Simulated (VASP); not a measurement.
A convergence study with VASP on YN (rock salt): one setting is varied, all else stays as given below, so the limit is that of these other settings. Each run relaxes cell and ions from the cell shown.

```xyz
2
Lattice="0.0000 2.4400 2.4400 2.4400 0.0000 2.4400 2.4400 2.4400 0.0000" Properties=species:S:1:pos:R:3 pbc="T T T"
Y      0.0000     0.0000     0.0000
N      2.4400     2.4400     2.4400
```

Level of theory: PBE GGA, VASP's PBE PAW potentials (set 64) (plane waves; VASP 6.6.1). The tightest run used: 700 eV cut-off, 13×13×13 Γ-centred mesh, Gaussian smearing of 0.050 eV, potentials Y_sv N.

Gaps are read on the run's mesh, which can miss a band edge: odd Γ-centred meshes leave out the X point, where the conduction band of YN has its minimum, so their gaps come out too wide.

```
setting     relaxed volume (Å³/atom)  E (eV/atom)  gap on the mesh (eV)  irreducible k-points
----------  ------------------------  -----------  --------------------  --------------------
2×2×2 mesh                    15.002      -8.5872                 0.023                     3
3×3×3 mesh                    14.902      -9.0148                 0.566                     4
4×4×4 mesh                    14.798      -9.0875                 0.146                     8
```

Problem. These are the cheaper rows. Estimate the relaxed volume and the energy at 13×13×13 mesh, and how far the last row shown lies from them.

Solution. 
| quantity | tightest run | last row shown is off by |
|---|---|---|
| relaxed volume (Å³/atom) | 14.735 | 0.063 |
| E (eV/atom) | -9.1168 | 0.0293 |

The compound is YN in the rock salt structure.
